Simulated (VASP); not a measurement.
Consider the following.

```
IrO2
1.0
    6.16993     0.00000     0.00000
   -3.08497     5.34332     0.00000
    0.00000     0.00000     9.92297
Ir O
4 8
Direct
  0.33333   0.66667   0.05977
  0.66667   0.33333   0.55977
  0.66667   0.33333   0.94023
  0.33333   0.66667   0.44023
  0.33333   0.66667   0.25000
  0.66667   0.33333   0.75000
  0.50000   0.00000   0.00000
  0.50000   0.50000   0.50000
  0.00000   0.50000   0.00000
  0.50000   0.00000   0.50000
  0.50000   0.50000   0.00000
  0.00000   0.50000   0.50000
```

Computed with PBEsol GGA, VASP's PBE PAW potentials (set 64) (plane waves; VASP 6.6.1). Run with 520 eV cut-off, 7×7×4 Γ-centred mesh, tetrahedra with Blöchl corrections, potentials Ir O, without spin polarisation or spin–orbit coupling. Tetrahedral Ir(IV) has an open d shell, so a magnetic state, which was not tried, may lie lower and have other field gradients.

The cores are frozen, which limits the accuracy of field gradients.

Question: Give the principal components of the electric field gradient (V/Å²) and the asymmetry η at each nucleus.

Answer: 
```csv
atom,Vxx,Vyy,Vzz,η
Ir1,-3.0,-3.0,5.9,0.00
Ir2,-3.0,-3.0,5.9,0.00
Ir3,-3.0,-3.0,5.9,0.00
Ir4,-3.0,-3.0,5.9,0.00
O5,-59.2,-59.2,118.5,0.00
O6,-59.2,-59.2,118.5,0.00
O7,-59.4,-49.1,108.6,0.10
O8,-59.4,-49.1,108.6,0.10
O9,-59.4,-49.1,108.6,0.10
O10,-59.4,-49.1,108.6,0.10
O11,-59.4,-49.1,108.6,0.10
O12,-59.4,-49.1,108.6,0.10
```

The structure was generated: IrO2 was put into the beta-tridymite type (P6_3/mmc), which need not be its known phase. It was relaxed first, which changed the volume by +11 %.
